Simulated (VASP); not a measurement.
Method: LDA (Ceperley-Alder, Perdew-Zunger), VASP's LDA PAW potentials (set 64) (plane waves; VASP).

VASP ran on this input.

POSCAR:
```
HgS
1
    0.0000000000     2.9147709570     2.9147709570
    2.9147709570     0.0000000000     2.9147709570
    2.9147709570     2.9147709570    -0.0000000000
Hg S
1 1
Direct
  0.0000000000   0.0000000000   0.0000000000
  0.2500000000   0.2500000000   0.2500000000
```

File KPOINTS:
```
k-points along high-symmetry lines
15
Line-mode
Reciprocal
  0.000000   0.000000   0.000000 ! GAMMA
 -0.500000  -0.500000   0.000000 ! X

 -0.500000  -0.500000   0.000000 ! X
 -0.375000  -0.375000   0.250000 ! U

 -0.375000  -0.000000   0.375000 ! K
  0.000000   0.000000   0.000000 ! GAMMA

  0.000000   0.000000   0.000000 ! GAMMA
 -0.000000  -0.000000   0.500000 ! L

 -0.000000  -0.000000   0.500000 ! L
 -0.500000  -0.250000   0.250000 ! W

 -0.500000  -0.250000   0.250000 ! W
 -0.500000  -0.500000   0.000000 ! X
```

INCAR:
```
# general
SYSTEM  = HgS
PREC    = Accurate
ENCUT   = 520   # plane-wave cut-off (eV)
LREAL   = .FALSE.
LASPH   = .TRUE.   # aspherical one-centre terms
ICHARG  = 11

# electronic loop
EDIFF   = 1E-7   # SCF stop (eV)
NELM    = 100   # most electronic steps
ALGO    = Normal
LMAXMIX = 6   # l cut-off of mixed one-centre charges

# smearing
ISMEAR  = 0   # Gaussian
SIGMA   = 0.05

# output
LWAVE   = .FALSE.
LCHARG  = .FALSE.
LORBIT  = 11
```

POTCAR, in this order: Hg S (LDA.64 set). Program: vasp_std. Read from the step before: CHGCAR.

The run wrote:

OUTCAR:
```
 ion  position               nearest neighbor table
   1  0.000  0.000  0.000-   2 2.52   2 2.52   2 2.52   2 2.52
   2  0.250  0.250  0.250-   1 2.52   1 2.52   1 2.52   1 2.52
  LATTYP: Found a face centered cubic cell.
 ALAT       =     5.8295419140
 Subroutine PRICEL returns:
 Original cell was already a primitive cell.
 Subroutine GETGRP returns: Found 24 space group operations
The static configuration has the point symmetry T_d .
The dynamic configuration has the point symmetry T_d .
 Subroutine INISYM returns: Found 24 space group operations
   k-points           NKPTS =     90   k-points in BZ     NKDIM =     90   number of bands    NBANDS=     13
   number of dos      NEDOS =    301   number of ions     NIONS =      2
   total plane-waves  NPLWV =  32768
   dimension x,y,z NGX =    32 NGY =   32 NGZ =   32
   dimension x,y,z NGXF=    64 NGYF=   64 NGZF=   64
   ions per type =               1   1
   PREC   = accura    normal or accurate (medium, high low for compatibility)
   ISTART =      0    job   : 0-new  1-cont  2-samecut
   ICHARG =     11    charge: 1-file 2-atom 10-const
   ISPIN  =      1    spin polarized calculation?
   LNONCOLLINEAR =      F non collinear calculations
   LSORBIT =      F    spin-orbit coupling
   INIWAV =      1    electr: 0-lowe 1-rand  2-diag
   ENCUT  =  520.0 eV  38.22 Ry    6.18 a.u.   7.66  7.66  7.66*2*pi/ulx,y,z
...
```

### OSZICAR
```
       N       E                     dE             d eps       ncg     rms          rms(c)
DAV:   1     0.113989704911E+03    0.11399E+03   -0.89888E+03  2356   0.126E+03
DAV:   2    -0.486047371963E+00   -0.11448E+03   -0.10861E+03  2655   0.292E+02
DAV:   3    -0.511847457129E+01   -0.46324E+01   -0.45925E+01  2820   0.594E+01
DAV:   4    -0.515294059436E+01   -0.34466E-01   -0.34309E-01  2630   0.528E+00
DAV:   5    -0.515342348997E+01   -0.48290E-03   -0.48287E-03  2790   0.614E-01
DAV:   6    -0.515343327224E+01   -0.97823E-05   -0.97822E-05  2705   0.818E-02
DAV:   7    -0.515343352086E+01   -0.24862E-06   -0.24862E-06  2825   0.122E-02
DAV:   8    -0.515343352746E+01   -0.66034E-08   -0.64575E-08  2115   0.191E-03
   1 F= -.51534335E+01 E0= -.51518365E+01  d E =-.319397E-02
```

### OUTCAR
```
 val. band max:        2.0769827042   @ k =   0.0000   0.0000   0.0000

 cond. band min:       2.2015159196   @ k =   0.0000   0.0000   0.0357



 k-point     1 :       0.0000    0.0000    0.0000
  band No.  band energies     occupation
      1     -11.2764      2.00000
      2      -5.1656      2.00000
      3      -5.1656      2.00000
      4      -5.1656      2.00000
      5      -4.2285      2.00000
      6      -4.2285      2.00000
      7       1.4695      2.00000
      8       2.0770      1.48003
      9       2.0770      1.48003
     10       2.0770      1.48003
     11       7.9374      0.00000
     12       7.9374      0.00000
     13       7.9374      0.00000

 k-point     2 :      -0.0357   -0.0357    0.0000
  band No.  band energies     occupation
      1     -11.2674      2.00000
      2      -5.1673      2.00000
      3      -5.1595      2.00000
      4      -5.1595      2.00000
      5      -4.2316      2.00000
      6      -4.2265      2.00000
      7       1.2907      2.00000
      8       2.0401      1.90827
      9       2.0401      1.90827
     10       2.2649      0.00000
     11       7.8368      0.00000
     12       7.9784      0.00000
     13       7.9784      0.00000

 k-point     3 :      -0.0714   -0.0714    0.0000
  band No.  band energies     occupation
      1     -11.2404      2.00000
      2      -5.1719      2.00000
      3      -5.1411      2.00000
      4      -5.1411      2.00000
      5      -4.2407      2.00000
      6      -4.2204      2.00000
      7       0.9705      2.00000
      8       1.9333      2.00000
      9       1.9333      2.00000
     10       2.6105      0.00000
     11       7.5763      0.00000
     12       8.0982      0.00000
     13       8.0982      0.00000

 k-point     4 :      -0.1071   -0.1071    0.0000
  band No.  band energies     occupation
      1     -11.1967      2.00000
      2      -5.1777      2.00000
      3      -5.1109      2.00000
      4      -5.1109      2.00000
...
```

The density is held fixed in this step, so its total energy and stress have no physical meaning. Unless said otherwise, spin-orbit coupling is left out, though it shifts the bands of the heavy elements here.

The compound is HgS in the zinc blende structure, metacinnabar; cinnabar is the stable form. It was relaxed first.
